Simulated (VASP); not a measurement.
# AlP (F-43m) in VASP: further runs

The runs below take AlP through single point, with HSE06.

Everything below comes from runs of VASP 6.6.1. Logs are shortened: lines on timing, memory, paths and dates and some standing lists are left out, and cuts for length are marked.

## 1. The cell of the first run

The structure is cubic, space group F-43m (No. 216). Conventional cell: a = 5.359 Å, b = 5.359 Å, c = 5.359 Å, α = 90.00°, β = 90.00°, γ = 90.00°. P (site symmetry -43m) has 4 Al at 2.32 Å within 3.1 Å. Within 3.1 Å of Al (site symmetry -43m) lie 4 P at 2.32 Å.

## 2. Single point, HSE06

POSCAR reads:

```
AlP
1.0
    0.0000000000      2.6792657183      2.6792657183
    2.6792657183      0.0000000000      2.6792657183
    2.6792657183      2.6792657183      0.0000000000
P Al
1 1
Direct
    0.7500000000      0.7500000000      0.7500000000
    0.0000000000      0.0000000000      0.0000000000
```

INCAR.step1 reads:

```
PREC     = Accurate       # precision mode
ENCUT    = 400            # plane-wave cutoff, eV
EDIFF    = 1E-5           # SCF threshold, eV
ISMEAR   = -1             # smearing method
SIGMA    = 0.02           # smearing width, eV
LREAL    = F              # projectors in reciprocal space
LASPH    = T              # aspherical terms in the spheres
NELM     = 120            # most SCF steps
ALGO     = Normal         # electronic algorithm
ISIF     = 2              # what is computed and relaxed
LWAVE    = T              # write WAVECAR
LCHARG   = F              # write CHGCAR
NBANDS   = 11             # bands
GGA      = PE             # functional
GGA_COMPAT= F            
LUSENCCL = F
```

INCAR.step2 reads:

```
PREC     = Accurate       # precision mode
ENCUT    = 400            # plane-wave cutoff, eV
EDIFF    = 1E-6           # SCF threshold, eV
ISMEAR   = -1             # smearing method
SIGMA    = 0.02           # smearing width, eV
LREAL    = F              # projectors in reciprocal space
LASPH    = T              # aspherical terms in the spheres
NELM     = 120            # most SCF steps
ALGO     = Normal         # electronic algorithm
ISIF     = 2              # what is computed and relaxed
LWAVE    = F              # write WAVECAR
LCHARG   = F              # write CHGCAR
GGA      = PE             # functional
LHFCALC  = T              # exact exchange
HFSCREEN = 0.2079         # screening, 1/A
PRECFOCK = Normal       
NBANDS   = 11             # bands
ISTART   = 1            
GGA_COMPAT= F            
LUSENCCL = F
```

KPOINTS reads:

```
regular mesh
0
Gamma
  6 6 6
```

Potentials or basis: VASP PAW PBE potentials, release 64 (P, Al).

On the command line:

```bash
$ cat potpaw_PBE.64/P/POTCAR potpaw_PBE.64/Al/POTCAR > POTCAR
$ cp INCAR.step1 INCAR
$ mpirun -np 1 vasp_std > vasp.out
$ cp INCAR.step2 INCAR
$ mpirun -np 1 vasp_std > vasp.out
```

OUTCAR:

```text
PREC = Accurate
   ENCUT = 400
   EDIFF = 1E-6
   ISMEAR = -1
   LREAL = F
   LASPH = T
   NELM = 120
   ISIF = 2
   GGA = PE
   LHFCALC = T
   HFSCREEN = 0.2079
   PRECFOCK = Normal
   ISTART = 1

 ion  position               nearest neighbor table
   1  0.750  0.750  0.750-   2 2.32   2 2.32   2 2.32   2 2.32
   2  0.000  0.000  0.000-   1 2.32   1 2.32   1 2.32   1 2.32

  LATTYP: Found a face centered cubic cell.
 ALAT       =     5.3585314366

  Lattice vectors:

 A1 = (   0.0000000000,   2.6792657183,   2.6792657183)
 A2 = (   2.6792657183,   0.0000000000,   2.6792657183)
 A3 = (   2.6792657183,   2.6792657183,   0.0000000000)

Analysis of symmetry for initial positions (statically):
=====================================================================
 Subroutine PRICEL returns:
 Original cell was already a primitive cell.

 Routine SETGRP: Setting up the symmetry group for a
 face centered cubic supercell.

 Subroutine GETGRP returns: Found 24 space group operations
 (whereof 24 operations were pure point group operations)
 out of a pool of 48 trial point group operations.

The static configuration has the point symmetry T_d .

Analysis of symmetry for dynamics (positions and initial velocities):
=====================================================================
 Subroutine PRICEL returns:
 Original cell was already a primitive cell.

 Routine SETGRP: Setting up the symmetry group for a
 face centered cubic supercell.

 Subroutine GETGRP returns: Found 24 space group operations
 (whereof 24 operations were pure point group operations)
 out of a pool of 48 trial point group operations.

The dynamic configuration has the point symmetry T_d .

 Subroutine INISYM returns: Found 24 space group operations
 (whereof 24 operations are pure point group operations),
 and found     1 'primitive' translations

----------------------------------------------------------------------------------------

                                     Primitive cell

  volume of cell :      38.4660

  direct lattice vectors                    reciprocal lattice vectors
     0.000000000  2.679265718  2.679265718    -0.186618295  0.186618295  0.186618295
     2.679265718  0.000000000  2.679265718     0.186618295 -0.186618295  0.186618295
     2.679265718  2.679265718  0.000000000     0.186618295  0.186618295 -0.186618295

  length of vectors
     3.789053916  3.789053916  3.789053916     0.323232368  0.323232368  0.323232368

  position of ions in fractional coordinates (direct lattice)
     0.750000000  0.750000000  0.750000000
     0.000000000  0.000000000  0.000000000

  ion indices of the primitive-cell ions
   primitive index   ion index
                 1           1
                 2           2

----------------------------------------------------------------------------------------

 KPOINTS: regular mesh

Automatic generation of k-mesh.
 Grid dimensions read from file:
 generate k-points for:    6    6    6

 Generating k-lattice:

  Cartesian coordinates                     Fractional coordinates (reciprocal lattice)
    -0.031103049  0.031103049  0.031103049     0.166666667  0.000000000  0.000000000
     0.031103049 -0.031103049  0.031103049     0.000000000  0.166666667  0.000000000
     0.031103049  0.031103049 -0.031103049     0.000000000  0.000000000  0.166666667

  Length of vectors
     0.053872061  0.053872061  0.053872061

  Shift w.r.t. Gamma in fractional coordinates (k-lattice)
     0.000000000  0.000000000  0.000000000

 Subroutine IBZKPT returns following result:
 ===========================================

 Found     16 irreducible k-points:

 Following reciprocal coordinates:
            Coordinates               Weight
  0.000000  0.000000  0.000000      1.000000
  0.166667  0.000000  0.000000      8.000000
  0.333333  0.000000  0.000000      8.000000
  0.500000  0.000000  0.000000      4.000000
  0.166667  0.166667  0.000000      6.000000
  0.333333  0.166667  0.000000     24.000000
[... 8 lines left out ...]
 -0.333333  0.333333  0.166667     24.000000
 -0.333333  0.500000  0.166667     12.000000
   k-points           NKPTS =     16   k-points in BZ     NKDIM =    216   number of bands    NBANDS=     11
   number of dos      NEDOS =    301   number of ions     NIONS =      2
   total plane-waves  NPLWV =  21952
   dimension x,y,z NGX =    28 NGY =   28 NGZ =   28
   dimension x,y,z NGXF=    56 NGYF=   56 NGZF=   56
   ions per type =               1   1
   NGX,Y,Z   is equivalent  to a cutoff of  12.29, 12.29, 12.29 a.u.
   NGXF,Y,Z  is equivalent  to a cutoff of  24.57, 24.57, 24.57 a.u.
 SYSTEM =  unknown system
   PREC   = accura    normal or accurate (medium, high low for compatibility)
   ISTART =      1    job   : 0-new  1-cont  2-samecut
   ICHARG =      0    charge: 1-file 2-atom 10-const
   ISPIN  =      1    spin polarized calculation?
   LNONCOLLINEAR =      F non collinear calculations
   LSORBIT =      F    spin-orbit coupling
   LASPH  =      T    aspherical Exc in radial PAW
   ENCUT  =  400.0 eV  29.40 Ry    5.42 a.u.   6.18  6.18  6.18*2*pi/ulx,y,z
   NELM   =    120;   NELMIN=  2; NELMDL=  0     # of ELM steps
   EDIFF  = 0.1E-05   stopping-criterion for ELM
   LREAL  =      F    real-space projection
   EDIFFG = 0.1E-04   stopping-criterion for IOM
   NSW    =      0    number of steps for IOM
   IBRION =     -1    ionic relax: 0-MD 1-quasi-New 2-CG
   NFREE  =      0    steps in history (QN), initial steepest desc. (CG)
   ISIF   =      2    stress and relaxation
   ISYM   =      3    0-nonsym 1-usesym 2-fastsym
   POTIM  = 0.5000    time-step for ionic-motion
   TEBEG  =    0.0;   TEEND  =   0.0 temperature during run
   PSTRESS=    0.0 pullay stress
   NELECT =       8.0000    total number of electrons
   NUPDOWN=      -1.0000    fix difference up-down
   EMIN   =  10.00;   EMAX   =-10.00  energy-range for DOS
   EFERMI =   0.00;   METHOD = LEGACY
   ISMEAR =    -1;   SIGMA  =   0.02  broadening in eV -4-tet -1-fermi 0-gaus
   EFERMI_NEDOS =   21; number of points for ismear=-14 and -15
   IALGO  =     38    algorithm
   IMIX   =      1    mixing-type and parameters
     AMIX     =   0.40;   BMIX     =  1.00
     AMIX_MAG =   1.60;   BMIX_MAG =  1.00
  volume/ion in A,a.u.               =      19.23       129.79
  Fermi-wavevector in a.u.,A,eV,Ry     =   0.969942  1.832924 12.800187  0.940787
  Thomas-Fermi vector in A             =   2.100036
   LORBIT       =      0    0 simple, 1 ext, 2 COOP (PROOUT), +10 PAW based schemes
   GGA     = PE    functional components
   LHFCALC =     T    Hartree Fock is set to
   PRECFOCK=normal    Normal, Fast or Accurate (Low or Medium for compatibility)
   ENCUT4O =  -1.0   cutoff for four orbital integrals eV
   NKREDX  =     1    reduce k-point grid by
   NKREDY  =     1    reduce k-point grid by
   NKREDZ  =     1    reduce k-point grid by
   AEXX    =    0.2500 exact exchange contribution
   HFSCREEN=    0.2079 screening length (either q_TF or 0.3 A-1)
   HFSCREENC=   0.2079 screening length for correlation (either q_TF or 0.3 A-1)
   ENCUTFOCK=  -1.0 apply spherical cutoff to Coloumb kernel
   IVDW    =     0    specifies the selected vdW correction
   LEPSILON=     F    determine dielectric tensor
   LRPA    =     F    only Hartree local field effects (RPA)
 non-spin polarized calculation
  energy-cutoff  :      400.00
  volume of cell :       38.47
 maximum number of plane-waves:       725
 NGX is ok and might be reduce to    28
  NGX = 20; NGY = 20; NGZ = 20

 number of electron       7.9999999 magnetization

 Free energy of the ion-electron system (eV)
  ---------------------------------------------------
  ext. energy  EPLUGINS =         0.00000000
  ---------------------------------------------------
  free energy    TOTEN  =       -11.95062308 eV

  energy without entropy =      -11.95062308  energy(sigma->0) =      -11.95062308

 E-fermi :   5.1187     XC(G=0):  -7.8555

 val. band max:        4.6294996740   @ k =   0.0000   0.0000   0.0000
 cond. band min:       6.7828625919   @ k =   0.5000   0.5000   0.0000
 fundamental gap:      2.1533629180
 Fermi energy:         5.1187359220

 k-point     1 :       0.0000    0.0000    0.0000
  band No.  band energies     occupation
      1      -8.5033      2.00000
      2       4.6295      2.00000
      3       4.6295      2.00000
      4       4.6295      2.00000
      5       9.3755      0.00000
      6      10.2112      0.00000
      7      10.2112      0.00000
      8      10.2112      0.00000
      9      14.7317      0.00000
     10      14.7317      0.00000
     11      16.4354      0.00000

 k-point     2 :       0.1667    0.0000    0.0000
  band No.  band energies     occupation
      1      -8.1459      2.00000
      2       2.5663      2.00000
      3       4.3534      2.00000
      4       4.3534      2.00000
      5       9.4312      0.00000
      6      10.7015      0.00000
      7      10.7015      0.00000
      8      11.6594      0.00000
      9      13.9960      0.00000
     10      13.9960      0.00000
     11      16.8498      0.00000

 k-point     3 :       0.3333    0.0000    0.0000
  band No.  band energies     occupation
      1      -7.2041      2.00000
      2      -0.3238      2.00000
      3       3.9243      2.00000
      4       3.9243      2.00000
      5       8.7710      0.00000
      6      10.6879      0.00000
      7      10.6879      0.00000
      8      13.9646      0.00000
      9      15.0984      0.00000
     10      15.0984      0.00000
     11      16.4643      0.00000
[... 155 lines left out ...]
 k-point    15 :      -0.3333    0.3333    0.1667
  band No.  band energies     occupation
      1      -5.8806      2.00000
      2      -1.0724      2.00000
      3       1.0167      2.00000
      4       2.3397      2.00000
      5       9.5384      0.00000
      6      10.6939      0.00000
      7      12.8422      0.00000
      8      13.5802      0.00000
      9      15.1097      0.00000
     10      18.3136      0.00000
     11      19.4224      0.00000

 k-point    16 :      -0.3333    0.5000    0.1667
  band No.  band energies     occupation
      1      -5.6328      2.00000
      2      -1.1174      2.00000
      3       1.2441      2.00000
      4       1.5445      2.00000
      5       8.7153      0.00000
      6       9.9165      0.00000
      7      13.6658      0.00000
      8      14.0695      0.00000
      9      17.7557      0.00000
     10      18.3743      0.00000
     11      19.8147      0.00000

------------------------ aborting loop because EDIFF is reached ----------------------------------------

  FORCE on cell =-STRESS in cart. coord.  units (eV):
  Direction    XX          YY          ZZ          XY          YZ          ZX
  --------------------------------------------------------------------------------------
  -------------------------------------------------------------------------------------
  Total        1.5507706      1.5507706      1.5507706     -0.0000000      0.0000000      0.0000000
  in kB       64.5923070     64.5923070     64.5923070     -0.0000000      0.0000000      0.0000000
  external PRESSURE =      64.5923070 kB  Pullay stress =       0.0000000 kB

 VOLUME and BASIS-vectors are now :
 -----------------------------------------------------------------------------
  energy-cutoff  :      400.00
  volume of cell :       38.47
      direct lattice vectors                 reciprocal lattice vectors
     0.000000000  2.679265718  2.679265718    -0.186618295  0.186618295  0.186618295
     2.679265718  0.000000000  2.679265718     0.186618295 -0.186618295  0.186618295
     2.679265718  2.679265718  0.000000000     0.186618295  0.186618295 -0.186618295

 POSITION                                       TOTAL-FORCE (eV/Angst)
 -----------------------------------------------------------------------------------
      4.01890      4.01890      4.01890         0.000000     -0.000000     -0.000000
      0.00000      0.00000      0.00000        -0.000000      0.000000      0.000000
 -----------------------------------------------------------------------------------
    total drift:                                0.000003     -0.000001      0.000001

  FREE ENERGIE OF THE ION-ELECTRON SYSTEM (eV)
  ---------------------------------------------------
  free  energy   TOTEN  =       -11.9506230826 eV

  energy  without entropy=      -11.9506230826  energy(sigma->0) =      -11.95062308
```

Run time: 24 min. Hardware: 1 × NVIDIA H100 80GB with 1 thread of AMD EPYC 7R13 (Zen 3), shared host; peak memory 1.3 GiB.

What came out:

```yaml
Free_energy: -11.9506 eV
Pressure: 6.5 GPa
Band_gap_on_the_k_mesh: 2.15 eV (least direct gap 4.60 eV)
```

Caveat: the cell stands under pressure; the PAW data sets were made with another functional, which shifts forces and pressure a little.

## 3. Single point, HSE06

This run uses another cell than the first one, of 20.05 Å³/atom.

POSCAR reads:

```
AlP
1.0
    0.0000000000      2.7167428200      2.7167428200
    2.7167428200      0.0000000000      2.7167428200
    2.7167428200      2.7167428200      0.0000000000
P Al
1 1
Direct
    0.7500000000      0.7500000000      0.7500000000
    0.0000000000      0.0000000000      0.0000000000
```

INCAR.step1 reads:

```
SYSTEM = AlP
PREC = Accurate
ENCUT = 400
EDIFF = 1E-5
ISMEAR = -1
SIGMA = 0.02
LREAL = .FALSE.
LASPH = .TRUE.
NELM = 120
ALGO = Normal
ISIF = 2
LWAVE = .TRUE.
LCHARG = .FALSE.
GGA = PE
NBANDS = 11
GGA_COMPAT = .FALSE.
LUSENCCL = .FALSE.
```

INCAR.step2 reads:

```
SYSTEM = AlP
PREC = Accurate
ENCUT = 400
EDIFF = 1E-6
ISMEAR = -1
SIGMA = 0.02
LREAL = .FALSE.
LASPH = .TRUE.
NELM = 120
ALGO = Normal
ISIF = 2
LWAVE = .FALSE.
LCHARG = .FALSE.
GGA = PE
LHFCALC = .TRUE.
HFSCREEN = 0.2079
PRECFOCK = Normal
ISTART = 1
NBANDS = 11
GGA_COMPAT = .FALSE.
LUSENCCL = .FALSE.
```

KPOINTS reads:

```
Automatic mesh
0
G
  6 6 6
  0 0 0
```

Potentials or basis: VASP PAW PBE potentials, release 64 (P, Al).

On the command line:

```bash
$ cat potpaw_PBE.64/P/POTCAR potpaw_PBE.64/Al/POTCAR > POTCAR
$ cp INCAR.step1 INCAR
$ mpirun -np 1 vasp_std > vasp.out
$ cp INCAR.step2 INCAR
$ mpirun -np 1 vasp_std > vasp.out
```

It took 23 min on 1 × NVIDIA H100 80GB with 1 thread of AMD EPYC 7R13 (Zen 3), shared host; peak memory 1.2 GiB.

The run converged. Its results:

```
Free energy            : -11.9932 eV
Pressure               : 2.0 GPa
Band gap on the k mesh : 2.24 eV (least direct gap 4.36 eV)
```

Levels at points of the mesh, in eV from the valence-band top:
| k point | band 1 | band 2 | band 3 | band 4 | band 5 | band 6 | band 7 | band 8 | band 9 |
| --- | --- | --- | --- | --- | --- | --- | --- | --- | --- |
| (0.00, 0.00, 0.00) | -12.86 | 0.00 | 0.00 | 0.00 | 4.36 | 5.52 | 5.52 | 5.52 | 10.04 |
| (0.50, 0.00, 0.00) | -10.96 | -6.18 | -0.85 | -0.85 | 3.71 | 5.76 | 5.76 | 9.34 | 12.94 |
| (0.50, 0.50, 0.00) | -10.21 | -5.92 | -2.35 | -2.35 | 2.24 | 3.23 | 12.61 | 12.61 | 13.56 |

Caveat: the PAW data sets were made with another functional, which shifts forces and pressure a little.

## 4. Single point, HSE06

This run uses another cell than the first one, of 21.69 Å³/atom.

POSCAR reads:

```
AlP
1.0
    0.0000000000      2.7887427729      2.7887427729
    2.7887427729      0.0000000000      2.7887427729
    2.7887427729      2.7887427729      0.0000000000
P Al
1 1
Direct
    0.7500000000      0.7500000000      0.7500000000
    0.0000000000      0.0000000000      0.0000000000
```

INCAR.step1 reads:

```
PREC = Accurate ; ENCUT = 400
EDIFF = 1E-5 ; ISMEAR = -1
SIGMA = 0.02 ; LREAL = False
LASPH = True ; NELM = 120
ALGO = Normal ; ISIF = 2
LWAVE = True ; GGA = PE
NBANDS = 11 ; GGA_COMPAT = False
LUSENCCL = False
```

INCAR.step2 reads:

```
PREC = Accurate ; ENCUT = 400
EDIFF = 1E-6 ; ISMEAR = -1
SIGMA = 0.02 ; LREAL = False
LASPH = True ; NELM = 120
ALGO = Normal ; ISIF = 2
LWAVE = False ; LCHARG = True
GGA = PE ; LHFCALC = True
HFSCREEN = 0.2079 ; PRECFOCK = Normal
LELF = True ; LVHAR = True
ISTART = 1 ; NBANDS = 11
GGA_COMPAT = False ; LUSENCCL = False
```

KPOINTS reads:

```
Automatic mesh
0
Gamma
  6 6 6
```

On the command line:

```bash
$ cat potpaw_PBE.64/P/POTCAR potpaw_PBE.64/Al/POTCAR > POTCAR
$ cp INCAR.step1 INCAR
$ mpirun -np 1 vasp_std > vasp.out
$ cp INCAR.step2 INCAR
$ mpirun -np 1 vasp_std > vasp.out
```

Run time: 20 min. Hardware: 1 × NVIDIA H100 80GB with 1 thread of AMD EPYC 7R13 (Zen 3), shared host; peak memory 1.2 GiB.

It converged, with:

| Property | Result |
| --- | --- |
| Free energy | -11.9615 eV |
| Pressure | -4.7 GPa |
| Band gap on the k mesh | 2.38 eV (least direct gap 3.65 eV) |

Levels at points of the mesh, in eV from the valence-band top:
```
           k point  band 2  band 3  band 4  band 5  band 6  band 7
(0.00, 0.00, 0.00)    0.00    0.00    0.00    3.65    5.38    5.38
(0.50, 0.00, 0.00)   -5.80   -0.80   -0.80    3.39    5.72    5.72
(0.50, 0.50, 0.00)   -5.64   -2.18   -2.18    2.38    3.23   11.90
```

Caveat: the cell stands under tension; the PAW data sets were made with another functional, which shifts forces and pressure a little. A k mesh can miss the band edges.

## 5. The runs side by side

| cell | gap on the mesh (eV) | pressure (GPa) |
| --- | --- | --- |
| a = 3.789 Å, angles 60.0°, 2 atoms | 2.15 | 6.5 |
| a = 3.842 Å, angles 60.0°, 2 atoms | 2.24 | 2.0 |
| a = 3.944 Å, angles 60.0°, 2 atoms | 2.38 | -4.7 |

Alike in all rows: task single point; level HSE06; potentials or basis VASP PAW PBE potentials, release 64 (P, Al); no spin polarisation; k mesh 6 × 6 × 6; cutoff (eV) 400; smearing fermi-dirac 0.02 eV.

Caveats: the PAW data sets were made with another functional, which shifts forces and pressure a little; the cell stands under pressure (at least some runs); the cell stands under tension (at least some runs).

Absolute energies hang on the potentials; compare differences alone.
